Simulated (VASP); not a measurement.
Method: PBEsol GGA, VASP's PBE PAW potentials (set 64) (plane waves; VASP).

VASP input:

**INCAR**
```
SYSTEM = In2Se3
PREC = Accurate
ENCUT = 400
EDIFF = 1E-6
NELM = 100
ALGO = Normal
LREAL = .FALSE.
LASPH = .TRUE.
ISMEAR = 0
SIGMA = 0.05
GGA = PS
LMAXMIX = 4
LWAVE = .FALSE.
LCHARG = .FALSE.
IBRION = 2
ISIF = 3
NSW = 60
EDIFFG = -0.02
```

File KPOINTS:
```
Automatic mesh
0
Gamma
  6 6 2
0 0 0
```

### POSCAR
```
In2Se3
1
    3.9534127562     0.0004025732    -0.0002956939
    1.9754570400     3.4249680936    -0.0005459245
    0.0156188352     0.0270400864     9.7999099508
In Se
2 3
Direct
  0.3331709548   0.3342530783   0.8117177425
  0.6668290452   0.6657469217   0.1882822575
  0.0000000000   0.0000000000   0.0000000000
  0.3334493283   0.3312250734   0.3244340070
  0.6665506717   0.6687749266   0.6755659930
```

POTCAR, in this order: In_d Se (PBE.64 set). Program: vasp_std.

Energy and stress use the plane-wave basis of the starting cell. Without a dispersion term in the relaxation, distances and binding between the weakly bound layers, chains or molecules are unreliable, and so is what depends on them. Unless said otherwise, spin-orbit coupling is left out, though it shifts the bands of the heavy elements here.

Question: Estimate the energy per atom (σ→0), volume per atom, band gap (on the k-mesh).

Answer: 
```yaml
energy per atom (σ→0): -3.975 eV/atom
band gap (on the k-mesh): none (metal, semimetal or under 0.01 eV)
volume_per_atom: 25.27 Å³/atom
```

File OSZICAR:
```
...
       N       E                     dE             d eps       ncg     rms          rms(c)
DAV:   1    -0.198775732153E+02   -0.75168E-03   -0.83605E-02  2808   0.204E+00    0.165E-01
DAV:   2    -0.198771183937E+02    0.45482E-03   -0.24321E-03  2900   0.670E-01    0.854E-02
DAV:   3    -0.198769344343E+02    0.18396E-03   -0.42341E-04  2936   0.273E-01    0.320E-02
DAV:   4    -0.198769209587E+02    0.13476E-04   -0.71006E-05  3040   0.762E-02    0.211E-02
DAV:   5    -0.198769183314E+02    0.26272E-05   -0.69806E-06  2606   0.285E-02    0.617E-03
DAV:   6    -0.198769182416E+02    0.89847E-07   -0.95957E-07  1236   0.102E-02
  28 F= -.19876918E+02 E0= -.19875644E+02  d E =-.221326E-03
```

The structure comes from a computed database's In2Se3 entry; how it stands against other phases isn't given here. This run relaxes it. Symmetry was kept, so distortions that lower it aren't found. The k-mesh is coarse (spacing up to 0.34 per Å, 2π included), so the numbers may not be converged in it. The start is the result of an earlier pass.
